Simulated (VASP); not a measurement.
All values below come from r2SCAN meta-GGA, VASP's PBE PAW potentials (set 64) (plane waves; VASP).

VASP input:

File POSCAR:
```
Ba(CdP)2
1
    4.4276123499     0.0000000000     0.0000000000
   -2.2138061749     3.8344248508    -0.0000000000
    0.0000000000     0.0000000000     7.6052039302
Ba Cd P
1 2 2
Direct
  0.0000000000   0.0000000000   1.0000000000
  0.6666670000   0.3333330000   0.3695757826
  0.3333330000   0.6666670000   0.6304242174
  0.6666670000   0.3333330000   0.7319517792
  0.3333330000   0.6666670000   0.2680482208
```

INCAR:
```
SYSTEM  =  Ba(CdP)2
PREC  =  Accurate; ENCUT  =  400; LREAL  =  .FALSE.
LASPH  =  .TRUE.
EDIFF  =  1E-6; NELM  =  100; ALGO  =  Normal
LMAXMIX  =  4; LMIXTAU  =  .TRUE.
ISMEAR  =  0; SIGMA  =  0.05
METAGGA  =  R2SCAN
IBRION  =  2; NSW  =  60; ISIF  =  3
EDIFFG  =  -0.02
LWAVE  =  .FALSE.; LCHARG  =  .FALSE.
```

**KPOINTS**
```
Automatic mesh
0
Gamma
5 5 3
0 0 0
```

POTCAR, in this order: Ba_sv Cd P (PBE.64 set). Program: vasp_std.

The resulting files:

File OUTCAR:
```
 ion  position               nearest neighbor table
   1  0.000  0.000  0.000-   4 3.27   5 3.27   4 3.27   5 3.27   4 3.27   5 3.27   2 3.80   3 3.80
                             3 3.80   2 3.80   2 3.80   3 3.80
   2  0.667  0.333  0.370-   5 2.67   5 2.67   5 2.67   4 2.76   3 3.24   3 3.24   3 3.24   1 3.80
                             1 3.80   1 3.80
   3  0.333  0.667  0.630-   4 2.67   4 2.67   4 2.67   5 2.76   2 3.24   2 3.24   2 3.24   1 3.80
                             1 3.80   1 3.80
   4  0.667  0.333  0.732-   3 2.67   3 2.67   3 2.67   2 2.76   1 3.27   1 3.27   1 3.27
   5  0.333  0.667  0.268-   2 2.67   2 2.67   2 2.67   3 2.76   1 3.27   1 3.27   1 3.27
  LATTYP: Found a hexagonal cell.
 ALAT       =     4.4276123499
 C/A-ratio  =     1.7176761038
 Subroutine PRICEL returns:
 Original cell was already a primitive cell.
 Subroutine GETGRP returns: Found 12 space group operations
The static configuration has the point symmetry D_3d.
The dynamic configuration has the point symmetry D_3d.
 Subroutine INISYM returns: Found 12 space group operations
 Subroutine IBZKPT returns following result:
 Found     12 irreducible k-points:

 Following reciprocal coordinates:
            Coordinates               Weight
  0.000000  0.000000  0.000000      1.000000
  0.200000  0.000000  0.000000      6.000000
  0.400000  0.000000  0.000000      6.000000
  0.200000  0.200000  0.000000      6.000000
  0.400000  0.200000  0.000000      6.000000
  0.000000  0.000000  0.333333      2.000000
  0.200000  0.000000  0.333333      6.000000
  0.000000  0.200000  0.333333      6.000000
  0.400000  0.000000  0.333333      6.000000
  0.000000  0.400000  0.333333      6.000000
  0.200000  0.200000  0.333333     12.000000
  0.400000  0.200000  0.333333     12.000000
   k-points           NKPTS =     12   k-points in BZ     NKDIM =     12   number of bands    NBANDS=     26
   number of dos      NEDOS =    301   number of ions     NIONS =      5
   total plane-waves  NPLWV =  45000
   dimension x,y,z NGX =    30 NGY =   30 NGZ =   50
   dimension x,y,z NGXF=    60 NGYF=   60 NGZF=  100
...
```

**OSZICAR**
```
       N       E                     dE             d eps       ncg     rms          rms(c)
DAV:   1     0.183872922792E+03    0.18387E+03   -0.18708E+04   624   0.129E+03
DAV:   2    -0.835653107743E+02   -0.26744E+03   -0.26314E+03   720   0.326E+02
DAV:   3    -0.100634099509E+03   -0.17069E+02   -0.16917E+02   794   0.811E+01
DAV:   4    -0.100963412879E+03   -0.32931E+00   -0.32902E+00   880   0.919E+00
DAV:   5    -0.100968302211E+03   -0.48893E-02   -0.48878E-02   818   0.104E+00    0.963E+00
DAV:   6    -0.924766930379E+02    0.84916E+01   -0.11737E+01   752   0.363E+01    0.105E+01
DAV:   7    -0.889738087811E+02    0.35029E+01   -0.13769E+00   662   0.984E+00    0.705E+00
DAV:   8    -0.891952163811E+02   -0.22141E+00   -0.56018E-01   644   0.678E+00    0.115E+00
DAV:   9    -0.873972853544E+02    0.17979E+01   -0.15967E+00   636   0.767E+00    0.949E-01
DAV:  10    -0.876594965463E+02   -0.26221E+00   -0.10014E-01   670   0.213E+00    0.822E-01
DAV:  11    -0.877582860624E+02   -0.98790E-01   -0.10983E-02   758   0.598E-01    0.664E-01
DAV:  12    -0.881257784745E+02   -0.36749E+00   -0.25157E-01   644   0.281E+00    0.194E-01
DAV:  13    -0.881900730276E+02   -0.64295E-01   -0.10727E-01   680   0.202E+00    0.334E-01
DAV:  14    -0.881827066929E+02    0.73663E-02   -0.41979E-03   856   0.379E-01    0.283E-01
DAV:  15    -0.881929000980E+02   -0.10193E-01   -0.71070E-03   642   0.542E-01    0.117E-01
DAV:  16    -0.881984849168E+02   -0.55848E-02   -0.10737E-02   664   0.479E-01    0.940E-02
DAV:  17    -0.881987015630E+02   -0.21665E-03   -0.61963E-04   732   0.149E-01    0.132E-01
DAV:  18    -0.881988014161E+02   -0.99853E-04   -0.16142E-04   648   0.930E-02    0.174E-01
DAV:  19    -0.881984324392E+02    0.36898E-03   -0.16415E-03   646   0.209E-01    0.415E-02
DAV:  20    -0.881985571618E+02   -0.12472E-03   -0.22979E-04   650   0.100E-01    0.360E-02
DAV:  21    -0.881985703774E+02   -0.13216E-04   -0.23059E-05   706   0.331E-02    0.221E-02
DAV:  22    -0.881985723552E+02   -0.19778E-05   -0.25438E-05   702   0.315E-02    0.158E-02
DAV:  23    -0.881985726543E+02   -0.29905E-06   -0.63353E-06   670   0.127E-02
   1 F= -.88198573E+02 E0= -.88198573E+02  d E =-.881986E+02
```

OUTCAR:
```
------------------------ aborting loop because EDIFF is reached ----------------------------------------
  FORCE on cell =-STRESS in cart. coord.  units (eV):
  Direction    XX          YY          ZZ          XY          YZ          ZX
  --------------------------------------------------------------------------------------
  Total        0.0044606      0.0044606      0.0415746      0.0000000      0.0000000      0.0000000
  in kB        0.0553506      0.0553506      0.5158906      0.0000000      0.0000000      0.0000000
  external PRESSURE =       0.2088639 kB  Pullay stress =       0.0000000 kB
  volume of cell :      129.12
      direct lattice vectors                 reciprocal lattice vectors
     4.427612350  0.000000000  0.000000000     0.225855364  0.130397653  0.000000000
    -2.213806175  3.834424851  0.000000000     0.000000000  0.260795305  0.000000000
     0.000000000  0.000000000  7.605203930     0.000000000  0.000000000  0.131488913
 POSITION                                       TOTAL-FORCE (eV/Angst)
 -----------------------------------------------------------------------------------
      0.00000      0.00000      0.00000        -0.000000      0.000000      0.000000
      2.21381      1.27814      2.81070         0.000000      0.000000     -0.005562
     -0.00000      2.55628      4.79450        -0.000000      0.000000      0.005562
      2.21381      1.27814      5.56664         0.000000      0.000000      0.001206
     -0.00000      2.55628      2.03856        -0.000000     -0.000000     -0.001206
 -----------------------------------------------------------------------------------
    total drift:                               -0.000000      0.000000      0.000000
  FREE ENERGIE OF THE ION-ELECTRON SYSTEM (eV)
  ---------------------------------------------------
  free  energy   TOTEN  =       -88.1985726543 eV

  energy  without entropy=      -88.1985726543  energy(sigma->0) =      -88.19857265

 reached required accuracy - stopping structural energy minimisation
```
(Selected blocks of OUTCAR.)

The structure comes from a computed database's BaCd2P2 entry (P-3m1); how it stands against other phases isn't given here. It was relaxed first. The start is the result of an earlier pass.
